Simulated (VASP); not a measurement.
These are PBE GGA, VASP's PBE PAW potentials (set 64) (plane waves; VASP 6.6.1) values and carry that method's errors.

VASP input:

File POSCAR:
```
AlSb
1.0
  0.0000000000   3.1158353982   3.1158353982
  3.1158353982   0.0000000000   3.1158353982
  3.1158353982   3.1158353982   0.0000000000
Al Sb
1 1
Cart
  0.0000000000   0.0000000000   0.0000000000
  1.5579176991   1.5579176991   1.5579176991
```

### INCAR
```
# general
SYSTEM   =  AlSb
PREC     =  Accurate
ENCUT    =  400   # plane-wave cut-off (eV)
LREAL    =  F
LASPH    =  T   # aspherical one-centre terms

# electronic loop
EDIFF    =  1E-6   # SCF stop (eV)
NELM     =  100
ALGO     =  Normal
LMAXMIX  =  4   # l cut-off of mixed one-centre charges

# smearing
ISMEAR   =  0
SIGMA    =  0.05

# functional
GGA      =  PE   # PBE

# ions
IBRION   =  2   # conjugate gradients
NSW      =  60
ISIF     =  3
EDIFFG   =  -0.01

# output
LWAVE    =  F
LCHARG   =  F
```

File KPOINTS:
```
kpoints
0
Gamma
7 7 7
0 0 0
```

POTCAR, in this order: Al Sb (PBE.64 set). Program: vasp_std.

Unless said otherwise, spin-orbit coupling is left out, though it shifts the bands of the heavy elements here.

Question: Predict the energy per atom (σ→0), band gap (on the k-mesh).

Answer: 
energy per atom (σ→0): -4.105 eV/atom
band gap (on the k-mesh): 1.26 eV

**OSZICAR**
```
...
DAV:   6    -0.822610557548E+01    0.59778E-01   -0.91272E-02   352   0.144E+00    0.204E+00
DAV:   7    -0.820814029110E+01    0.17965E-01   -0.84114E-02   360   0.155E+00    0.404E-01
DAV:   8    -0.820891776483E+01   -0.77747E-03   -0.66177E-03   336   0.467E-01    0.951E-02
DAV:   9    -0.820925044268E+01   -0.33268E-03   -0.55216E-04   416   0.157E-01    0.296E-02
DAV:  10    -0.820927962358E+01   -0.29181E-04   -0.28764E-05   440   0.316E-02    0.159E-02
DAV:  11    -0.820930985306E+01   -0.30229E-04   -0.55674E-05   352   0.492E-02    0.362E-03
DAV:  12    -0.820931031390E+01   -0.46084E-06   -0.54107E-07   432   0.541E-03
   1 F= -.82093103E+01 E0= -.82093103E+01  d E =-.820931E+01
```

The compound is AlSb in the zinc blende structure. It was relaxed first. The start is the result of an earlier pass.
